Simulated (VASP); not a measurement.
Runs of VASP 6.6.1 on MgBr2. Symmetry: Fm-3m, No. 225, cubic system. Conventional cell: a = 6.803 Å, b = 6.803 Å, c = 6.803 Å, α = 90.00°, β = 90.00°, γ = 90.00°. Mg (site symmetry m-3m) has 8 Br at 2.95 Å as nearest neighbours. Around Br (site symmetry -43m) lie 4 Mg at 2.95 Å. The cell was built by a generator and needn't be a form met in nature.

| task | level | potentials or basis | cell | cutoff (eV) | smearing | gap on the mesh (eV) | pressure (GPa) |
| --- | --- | --- | --- | --- | --- | --- | --- |
| single point | LDA | VASP PAW LDA potentials, release 64 (Mg, Br) | Fm-3m, 26.23 Å³/atom | 520 | gaussian 0.01 eV | 1.50 | (a) |
| relaxation of cell and atoms | PBE | VASP PAW PBE potentials, release 64 (Mg, Br) | relaxed | 600 | fermi-dirac 0.02 eV | (b) | 0.0 |
| single point | PBE | VASP PAW PBE potentials, release 64 (Mg, Br) | Fm-3m, 26.69 Å³/atom | 520 | fermi-dirac 0.02 eV | 1.70 | -0.1 |
| single point | PBE | VASP PAW PBE potentials, release 64 (Mg, Br) | Fm-3m, 26.23 Å³/atom | 520 | fermi-dirac 0.02 eV | 1.75 | 0.6 |

Alike in all rows: no spin polarisation; k mesh 6 × 6 × 6.

**Question.** Fill in the values left out.

**Answer.** (a) -2.7; (b) 1.71.

Caveats: the volume moved by over 15 % at a fixed basis, so the end points are rough (some runs).

A k mesh can miss the band edges, and the runs leave out spin-orbit coupling on Br.

Wall-clock times with 3 atoms in the input: LDA single point, 18 s; PBE single point (2 runs), 20 to 24 s each; PBE cell relaxation, 40 s. They ran on one MPI rank of Intel Xeon Platinum 8375C (Ice Lake). Launch command: `mpirun -np 1 vasp_std > vasp.out`. This isn't a like-for-like benchmark. The hosts were shared with other jobs.
